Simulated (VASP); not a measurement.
All values below come from r2SCAN meta-GGA, VASP's PBE PAW potentials (set 64) (plane waves; VASP 6.6.1).

VASP ran on this input.

**POSCAR**
```
Sb2S3
11.800120
  1.0000000000   0.0000000000   0.0000000000
  0.0000000000   0.3258212628   0.0000000000
  0.0000000000   0.0000000000   0.9633071528
Sb S
8 12
Cart
  0.8686520000   0.2457422161   0.4414403193
  0.1383150000   0.0755162457   0.5110960962
  0.6538880000   0.0809766843   0.9179671750
  0.3524940000   0.2416766184   0.0310454629
  0.9584030000   0.0782169782   0.1593117369
  0.0338910000   0.2557739270   0.7929597691
  0.5419340000   0.2401511233   0.6467066240
  0.4776540000   0.0866489066   0.3139581773
  0.8730470000   0.2376651070   0.0645059369
  0.1163870000   0.0752448366   0.9085951598
  0.6166910000   0.0818766026   0.5325142675
  0.3742600000   0.2497338524   0.4423516079
  0.0392330000   0.2479643172   0.3725494083
  0.9556630000   0.0696462499   0.6021266955
  0.4491890000   0.0863439379   0.8413794399
  0.5450310000   0.2313168055   0.1233196918
  0.3095320000   0.0895930276   0.1861542907
  0.7011180000   0.2490616832   0.7880902515
  0.1938190000   0.2503535645   0.6592816355
  0.8008000000   0.0847096185   0.2977187453
```

**KPOINTS**
```
K-points
0
gamma
2 5 2
0 0 0
```

**INCAR**
```
# general
SYSTEM =Sb2S3
PREC   =Accurate
ENCUT  =300
LREAL  =Auto
LASPH  =T

# electronic loop
EDIFF  =1E-6
NELM   =100
ALGO   =Normal
LMAXMIX=4
LMIXTAU=T

# smearing
ISMEAR =0
SIGMA  =0.01

# functional
METAGGA=R2SCAN

# ions
ISIF   =2

# output
LWAVE  =F
LCHARG =F
```

POTCAR, in this order: Sb S (PBE.64 set). Program: vasp_std.

Output of the run:

File OUTCAR:
```
 ion  position               nearest neighbor table
   1  0.869  0.754  0.458-  13 2.17  20 2.67  20 2.70  14 2.79  14 2.99   2 3.76
   2  0.138  0.232  0.531-  14 2.41  19 2.58  13 2.70  19 2.78  13 2.86   1 3.76
   3  0.654  0.249  0.953-  18 2.47  18 2.57  15 2.58  16 2.96  16 3.15
   4  0.352  0.742  0.032-  16 2.52  17 2.61  17 2.79  15 2.81  15 2.93
   5  0.958  0.240  0.165-   9 2.41   9 2.47  20 2.48  10 3.14  13 3.26
   6  0.034  0.785  0.823-  10 2.40  19 2.46  10 2.71  14 2.94  14 3.28
   7  0.542  0.737  0.671-  11 2.47  18 2.51  11 2.55  12 3.12  15 3.13  15 3.25
   8  0.478  0.266  0.326-  17 2.49  12 2.73  12 2.74  16 2.93  11 3.06  16 3.20
   9  0.873  0.729  0.067-   5 2.41   5 2.47
  10  0.116  0.231  0.943-   6 2.40   6 2.71   5 3.14
  11  0.617  0.251  0.553-   7 2.47   7 2.55   8 3.06
  12  0.374  0.766  0.459-   8 2.73   8 2.74   7 3.12
  13  0.039  0.761  0.387-   1 2.17   2 2.70   2 2.86   5 3.26
  14  0.956  0.214  0.625-   2 2.41   1 2.79   6 2.94   1 2.99   6 3.28
  15  0.449  0.265  0.873-   3 2.58   4 2.81   4 2.93   7 3.13   7 3.25
  16  0.545  0.710  0.128-   4 2.52   8 2.93   3 2.96   3 3.15   8 3.20
  17  0.310  0.275  0.193-   8 2.49   4 2.61   4 2.79
  18  0.701  0.764  0.818-   3 2.47   7 2.51   3 2.57
  19  0.194  0.768  0.684-   6 2.46   2 2.58   2 2.78
  20  0.801  0.260  0.309-   5 2.48   1 2.67   1 2.70
  LATTYP: Found a simple orthorhombic cell.
 ALAT       =     3.8447300000
 B/A-ratio  =     2.9565509151
 C/A-ratio  =     3.0691674058
 Subroutine PRICEL returns:
 Original cell was already a primitive cell.
 Subroutine GETGRP returns: Found  1 space group operations
The static configuration has the point symmetry C_1 .
The dynamic configuration has the point symmetry C_1 .
 Subroutine INISYM returns: Found  1 space group operations
 Subroutine IBZKPT returns following result:
 Found     12 irreducible k-points:

 Following reciprocal coordinates:
            Coordinates               Weight
  0.000000  0.000000  0.000000      1.000000
  0.500000  0.000000  0.000000      1.000000
  0.000000  0.200000  0.000000      2.000000
  0.500000  0.200000  0.000000      2.000000
...
```

File OSZICAR:
```
       N       E                     dE             d eps       ncg     rms          rms(c)
DAV:   1     0.317529650052E+03    0.31753E+03   -0.32578E+04  1608   0.922E+02
DAV:   2    -0.266576092417E+03   -0.58411E+03   -0.56430E+03  1952   0.210E+02
DAV:   3    -0.329476313435E+03   -0.62900E+02   -0.61886E+02  1952   0.727E+01
DAV:   4    -0.331568934691E+03   -0.20926E+01   -0.20787E+01  2072   0.142E+01
DAV:   5    -0.331636781162E+03   -0.67846E-01   -0.67734E-01  2048   0.247E+00    0.219E+01
DAV:   6    -0.322686095038E+03    0.89507E+01   -0.18243E+01  1813   0.122E+01    0.194E+01
DAV:   7    -0.307802735526E+03    0.14883E+02   -0.36992E+00  1856   0.728E+00    0.818E+00
DAV:   8    -0.310817735173E+03   -0.30150E+01   -0.17848E+00  1701   0.599E+00    0.254E+00
DAV:   9    -0.305113275296E+03    0.57045E+01   -0.19174E+00  1701   0.548E+00    0.912E-01
DAV:  10    -0.305896626822E+03   -0.78335E+00   -0.52992E-01  1864   0.328E+00    0.746E-01
DAV:  11    -0.305891842517E+03    0.47843E-02   -0.42259E-02  1917   0.882E-01    0.457E-01
DAV:  12    -0.306009624016E+03   -0.11778E+00   -0.66359E-02  1736   0.132E+00    0.263E-01
DAV:  13    -0.306019711048E+03   -0.10087E-01   -0.14249E-02  1856   0.602E-01    0.104E-01
DAV:  14    -0.306017578300E+03    0.21327E-02   -0.43009E-03  1800   0.361E-01    0.666E-02
DAV:  15    -0.306021321274E+03   -0.37430E-02   -0.17432E-03  1784   0.236E-01    0.388E-02
DAV:  16    -0.306021356641E+03   -0.35367E-04   -0.32773E-04  1856   0.759E-02    0.271E-02
DAV:  17    -0.306021460854E+03   -0.10421E-03   -0.61560E-05  1840   0.354E-02    0.216E-02
DAV:  18    -0.306021490747E+03   -0.29893E-04   -0.27721E-05  1856   0.268E-02    0.113E-02
DAV:  19    -0.306021504879E+03   -0.14133E-04   -0.18092E-05  1800   0.189E-02    0.432E-03
DAV:  20    -0.306021502784E+03    0.20952E-05   -0.64743E-06  1856   0.122E-02    0.642E-03
DAV:  21    -0.306021509042E+03   -0.62573E-05   -0.27120E-06  1160   0.950E-03    0.308E-03
DAV:  22    -0.306021509461E+03   -0.41979E-06   -0.63503E-07   944   0.376E-03
   1 F= -.30602151E+03 E0= -.30602151E+03  d E =-.511086E-27
```

**OUTCAR**
```
------------------------ aborting loop because EDIFF is reached ----------------------------------------
  FORCE on cell =-STRESS in cart. coord.  units (eV):
  Direction    XX          YY          ZZ          XY          YZ          ZX
  --------------------------------------------------------------------------------------
  Total       12.5663391      4.3485360      3.4120071      0.7929427      1.8092199     -2.0486049
  in kB       39.0405456     13.5098391     10.6002725      2.4634793      5.6208043     -6.3645149
  external PRESSURE =      21.0502191 kB  Pullay stress =       0.0000000 kB
  volume of cell :      515.71
      direct lattice vectors                 reciprocal lattice vectors
    11.800120000  0.000000000  0.000000000     0.084744901  0.000000000  0.000000000
     0.000000000  3.844730000  0.000000000     0.000000000  0.260096288  0.000000000
     0.000000000  0.000000000 11.367140000     0.000000000  0.000000000  0.087972876
 POSITION                                       TOTAL-FORCE (eV/Angst)
 -----------------------------------------------------------------------------------
     10.25020      2.89979      5.20905        -4.599020      0.022242      2.003782
      1.63213      0.89110      6.03100         0.828040      0.192815      0.209872
      7.71596      0.95553     10.83212        -1.590061      0.346825      1.371987
      4.15947      2.85181      0.36634         0.891579      0.022425      0.443308
     11.30927      0.92297      1.87990         1.167793     -0.256906      0.720516
      0.39992      3.01816      9.35702        -0.599009     -0.740630     -0.250826
      6.39489      2.83381      7.63122        -1.437310      0.269867     -0.476275
      5.63637      1.02247      3.70474        -0.934835      0.027985      0.716921
     10.30206      2.80448      0.76118        -0.849876      0.404194     -0.928006
      1.37338      0.88790     10.72153         0.382265      0.794314      0.177104
      7.27703      0.96615      6.28373         0.849210     -0.167033      0.283608
      4.41631      2.94689      5.21980         0.858497     -0.142267     -1.224071
      0.46295      2.92601      4.39613         4.278454     -0.273022     -2.228660
     11.27694      0.82183      7.10517        -0.698482      0.521914      0.248405
      5.30048      1.01887      9.92838         0.649514     -0.167437      0.487076
      6.43143      2.72957      1.45519        -0.005838      0.640436     -0.567120
      3.65251      1.05721      2.19664        -0.677631     -0.412633     -0.144480
      8.27328      2.93896      9.29956         1.146184     -0.445565     -0.964930
      2.28709      2.95420      7.77960         0.650230     -0.419274      0.024969
      9.44954      0.99958      3.51312        -0.309704     -0.218250      0.096820
 -----------------------------------------------------------------------------------
    total drift:                                0.011491     -0.004810     -0.006269
  FREE ENERGIE OF THE ION-ELECTRON SYSTEM (eV)
  ---------------------------------------------------
  free  energy   TOTEN  =      -306.0215094613 eV

  energy  without entropy=     -306.0215094613  energy(sigma->0) =     -306.02150946
```
(Selected blocks of OUTCAR.)

The structure comes from a computed database's Sb2S3 entry, a phase known from measurement. The cell was not relaxed at this level. The run is one of a series of settings (GGA removed, LMIXTAU = .TRUE., METAGGA = R2SCAN against the base run), some of them coarse on purpose.
